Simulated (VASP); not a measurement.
A 71-atom supercell of AlN (wurtzite) holds Zr on the Al site with a neighbouring N vacancy in charge state +1. Its atoms are relaxed twice with PBE, with the total moment held at 1 and at 3 μB, and the HSE06 energies are then computed at these fixed positions. The numbers are results of HSE06 screened hybrid, VASP's PBE PAW potentials (set 64) (plane waves; VASP), not measurements. Numerical set-up: PREC = Normal, LREAL = Auto, ISYM = 0, NELECT = 291.0, EDIFF = 1E-5, 400 eV cut-off, 1×1×1 Γ-centred mesh, Gaussian smearing of 0.050 eV, potentials Al N Zr_sv.

The cell is charged, with a uniform compensating background. The supercell is sampled at Γ alone, which is coarse: total energies, pressure and levels can be off, energies of defects by several tenths of an eV.

Question: Which spin state lies lower, and by how much?

Answer: The state with 1 μB lies lower, by 1.88 eV.

The cell is a supercell with a defect, built from AlN (wurtzite). The cell's shape comes from a PBE relaxation.
